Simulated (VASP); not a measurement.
An input for the unnamed code (written as the equivalent of a VASP run, and not itself run):

Unnamed-code input:
```yaml
crystal:
  lattice:
    - [0.0000000, 2.3309579, 2.2413057]
    - [2.3309579, 0.0000000, 2.2413057]
    - [2.3309579, 2.3309579, 0.0000000]
  atoms:
    - { symbol: Nb, position: [0.0000000, 0.0000000, 0.0000000] }
    - { symbol: C, position: [0.5000000, 0.5000000, 0.5000000] }
kpoints:
  mp_grid: { grid: [14, 14, 14] }
hamiltonian:
  xc: pbe
  pseudopotentials: { kind: paw }
scf:
  occupations: { method: methfessel_paxton, width: 0.1 }
  max_iter: 100
relax:
  max_steps: 30
  f_tol: 0.01
output: { forces: true, stress: true, eigenvalues: true }
```

Question: Write the VASP files for the same calculation (PBE).

Answer: This is not unique; one that fits is 
POSCAR:
```
NbC
1
    0.0000000000     2.3309579289     2.2413057009
    2.3309579289     0.0000000000     2.2413057009
    2.3309579289     2.3309579289     0.0000000000
Nb C
1 1
Direct
  0.0000000000   0.0000000000   0.0000000000
  0.5000000000   0.5000000000   0.5000000000
```

### INCAR
```
ALGO=Normal
EDIFF=1E-7
EDIFFG=-0.01
ENCUT=600
GGA=PE
IBRION=2
ISIF=2
ISMEAR=1
LASPH=.TRUE.
LCHARG=.FALSE.
LMAXMIX=4
LREAL=.FALSE.
LWAVE=.FALSE.
NELM=100
NSW=30
PREC=Accurate
SIGMA=0.1
SYSTEM=NbC
```

### KPOINTS
```
kpoints
0
gamma
 14 14 14
```

POTCAR, in this order: Nb_sv C (PBE.64 set). Program: vasp_std.

The two are equivalent in intent, not identical: each code has its own PAW files, so the cut-off isn't converted (ENCUT is set for VASP's; basis.ecutwfc is left out, and the unnamed code then takes the one that its files recommend); the unnamed code stops its SCF on the density residual and VASP on the energy change (EDIFF).

The compound is NbC in the rock salt structure. This cell was strained or had an atom moved on purpose.
